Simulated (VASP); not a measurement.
Calculation: PBE GGA, VASP's PBE PAW potentials (set 64) (plane waves; VASP).

Input for VASP

INCAR:
```
# general
SYSTEM =TlBr
PREC   =Accurate
ENCUT  =480
LREAL  =.False.
LASPH  =.True.

# electronic loop
EDIFF  =1E-7
NELM   =100
ALGO   =Normal
LMAXMIX=4

# smearing
ISMEAR =0
SIGMA  =0.05

# functional
GGA    =PE

# ions
ISIF   =2

# output
LWAVE  =.False.
LCHARG =.False.
```

KPOINTS:
```
K-points
0
Gamma
  6 6 6
```

File POSCAR:
```
TlBr
1
    4.0457278653     0.0000000000     0.0000000000
    0.0000000000     4.0457278653     0.0000000000
    0.0000000000     0.0000000000     3.8838987507
Tl Br
1 1
Direct
  0.0000000000   0.0000000000   0.0000000000
  0.5000000000   0.5000000000   0.5000000000
```

POTCAR, in this order: Tl_d Br (PBE.64 set). Program: vasp_std.

The run wrote:

File OSZICAR:
```
       N       E                     dE             d eps       ncg     rms          rms(c)
DAV:   1     0.971158511848E+02    0.97116E+02   -0.94660E+03  1136   0.117E+03
DAV:   2    -0.194693200003E+01   -0.99063E+02   -0.96559E+02  1444   0.242E+02
DAV:   3    -0.578343139581E+01   -0.38365E+01   -0.38324E+01  1222   0.436E+01
DAV:   4    -0.580488312737E+01   -0.21452E-01   -0.21451E-01  1348   0.399E+00
DAV:   5    -0.580509319192E+01   -0.21006E-03   -0.21006E-03  1240   0.377E-01    0.277E+00
DAV:   6    -0.555584664184E+01    0.24925E+00   -0.43372E-01  1262   0.365E+00    0.163E+00
DAV:   7    -0.552979112648E+01    0.26056E-01   -0.14162E-01  1174   0.184E+00    0.869E-01
DAV:   8    -0.553050171341E+01   -0.71059E-03   -0.17078E-02  1198   0.967E-01    0.136E-01
DAV:   9    -0.553031414286E+01    0.18757E-03   -0.13211E-03  1320   0.219E-01    0.730E-02
DAV:  10    -0.553044901444E+01   -0.13487E-03   -0.32005E-04  1138   0.105E-01    0.195E-02
DAV:  11    -0.553044640681E+01    0.26076E-05   -0.41482E-05  1210   0.479E-02    0.573E-03
DAV:  12    -0.553044699594E+01   -0.58912E-06   -0.35993E-06  1240   0.119E-02    0.188E-03
DAV:  13    -0.553044704469E+01   -0.48756E-07   -0.22458E-07  1172   0.322E-03
   1 F= -.55304470E+01 E0= -.55304470E+01  d E =-.336108E-16
```

### OUTCAR
```
------------------------ aborting loop because EDIFF is reached ----------------------------------------
  FORCE on cell =-STRESS in cart. coord.  units (eV):
  Direction    XX          YY          ZZ          XY          YZ          ZX
  --------------------------------------------------------------------------------------
  Total        0.2571664      0.2571664      0.6732204      0.0000000     -0.0000000     -0.0000000
  in kB        6.4813228      6.4813228     16.9670606      0.0000000     -0.0000000     -0.0000000
  external PRESSURE =       9.9765687 kB  Pullay stress =       0.0000000 kB
  volume of cell :       63.57
      direct lattice vectors                 reciprocal lattice vectors
     4.045727865  0.000000000  0.000000000     0.247174312  0.000000000  0.000000000
     0.000000000  4.045727865  0.000000000     0.000000000  0.247174312  0.000000000
     0.000000000  0.000000000  3.883898751     0.000000000  0.000000000  0.257473241
  FREE ENERGIE OF THE ION-ELECTRON SYSTEM (eV)
  ---------------------------------------------------
  free  energy   TOTEN  =        -5.5304470447 eV

  energy  without entropy=       -5.5304470447  energy(sigma->0) =       -5.53044704
```
(Selected blocks of OUTCAR.)

The compound is TlBr in the CsCl type structure. This cell was strained or had an atom moved on purpose.
